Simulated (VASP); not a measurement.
All values below come from PBEsol GGA, VASP's PBE PAW potentials (set 64) (plane waves; VASP).

Gaps are without spin-orbit coupling.

volume per atom: 12.84 Å^3/atom
band gap (over mesh and band path): 2.11 eV
smallest direct gap (over mesh and band path): 2.50 eV

### Question
Which relaxed crystal gives these values?
A. BaTiO3, Amm2 (38)
B. ZnGeP2, I-42d (122)
C. Zn2SeS, P-4m2 (115)
D. MgZnS2, P-4m2 (115)

### Answer
A, BaTiO3, Amm2 (38)
